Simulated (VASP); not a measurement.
```yaml
crystal:
  lattice:
    - [0.00000, 3.20897, 3.14558]
    - [3.19817, 0.00000, 3.14558]
    - [3.19817, 3.20897, 0.00000]
  atoms:
    - { symbol: Sn, position: [0.00000, 0.00000, 0.00000] }
    - { symbol: Te, position: [0.48623, 0.51377, 0.51377] }
```

The base run (VASP): PBE GGA, plane waves, VASP's PBE PAW potentials (set 64). Run with 400 eV cut-off, 7×7×7 Γ-centred mesh, Gaussian smearing of 0.050 eV, potentials Sn_d Te.

The base run has PREC = Accurate, LASPH = .TRUE., LREAL = .FALSE. and no ADDGRID. One setting is varied; ΔE counts from the base run. The base run took about 20 core-seconds. Costs are core time on shared hosts, one run each; read them as rough ratios.

Pressures at a finite cut-off, here 400 eV, hold a Pulay part, which this task's highest cut-off puts under 0.2 GPa.

```csv
setting,cost over the base run,electronic steps,ΔE (meV/atom),pressure (GPa)
PREC = Normal,about 1/2,12,-0.1,0.83
PREC = Low,about 1/2,12,-1.7,0.80
PREC = Single,within a factor of 2,12,-0.1,0.82
LASPH = .FALSE.,within a factor of 2,12,0.0,0.83
base run,reference,12,0.0,0.83
ADDGRID = .TRUE.,within a factor of 2,12,0.0,0.83
LREAL = Auto,within a factor of 2,12,-0.2,0.83
```

Left out are runs that failed, have no time on record or changed the cell.

The compound is SnTe in the rock salt structure, which distorts at low temperature. The cell was not relaxed at this level, it is distorted from the ideal structure.
